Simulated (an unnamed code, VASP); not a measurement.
## Two plane-wave programs on TaSeS

The input INCAR:

```
  PREC = Accurate
  ENCUT = 520
  EDIFF = 1E-6
  ISMEAR = 0
  SIGMA = 0.1
  LREAL = F
  LASPH = T
  NELM = 100
  ALGO = Normal
  ISIF = 2
  LWAVE = F
  LCHARG = F
  LDIPOL = T
  IDIPOL = 3
  DIPOL = 0.5 0.5 0.500
  GGA = PE
  IVDW = 12
  NBANDS = 18
```

File KPOINTS:

```
Automatic mesh
0
Gamma
  6 6 1
```

The input POSCAR:

```
TaSeS
1.0
    3.8231232000      0.0000000000      0.0000000000
   -1.9115616000      3.3109218130      0.0000000000
    0.0000000000      0.0000000000     32.0000000000
Ta S Se
1 1 1
Direct
    0.0000000000      0.0000000000      0.5000000000
    0.3333333333      0.6666666667      0.5506660036
    0.6666666667      0.3333333333      0.4493339964
```

Input for the unnamed code:

```yaml
crystal:
  lattice:
    - [3.8231232, 0.0, 0.0]
    - [-1.9115616, 3.310921813, 0.0]
    - [0.0, 0.0, 32.0]
  atoms:
    - { symbol: Ta, position: [0.0, 0.0, 0.5] }
    - { symbol: S, position: [0.3333333333, 0.6666666667, 0.5506660036] }
    - { symbol: Se, position: [0.6666666667, 0.3333333333, 0.4493339964] }
  periodic: [true, true, false]
basis:
  ecutwfc: 420
kpoints:
  mp_grid: { grid: [6, 6, 1] }
hamiltonian:
  xc: pbe
  dispersion: d3bj
scf:
  occupations: { method: gaussian, width: 0.1 }
output:
  forces: true
  stress: true
  eigenvalues: true
```

The cell was built by a generator and needn't be a form met in nature.

Alike in both runs: task single point; functional PBE; dispersion D3(BJ); k mesh 6 × 6 × 1; occupations gaussian, width 0.1 eV; no spin polarisation.

```csv
,VASP,unnamed code
version,VASP 6.6.1,unnamed code
potentials or method,"VASP PAW PBE potentials, release 64 (Ta_pv, S, Se)","scalar-relativistic, plane waves, PAW"
plane-wave cutoff (eV),520,420
valence electrons in the cell,23,35
```

The unnamed code gave:

- gap on the k mesh at the Fermi level (eV): none
- rms of the force components (eV/Å): 1.091
- work function, face that differs most (eV): 5.41

Problem. Estimate VASP's values.

Solution. gap on the k mesh at the Fermi level (eV): none; rms of the force components (eV/Å): 1.091; work function, face that differs most (eV): 5.40.

Atom by atom the forces differ by 0.004 eV/Å (rms over components). A gap of «none» marks a metal or a gap that the smearing closes. The two sets of potentials don't hold the same shells in valence.

The runs have no spin-orbit coupling, so splittings on Ta are missing.

Cost of the runs:

- unnamed code: 6.2 s of wall time on 1 thread of an Arm Neoverse V1, started by `dft run input.yaml --threads 1 --pin off --max-ram 3072MiB --backend cpu --events-out ev --progress --plain --runs-dir out`.

Each run was timed once on a host shared with other jobs, which can slow it. A time includes anything else that the run computed. The unnamed code was a development build. These times show the scale of the cost.
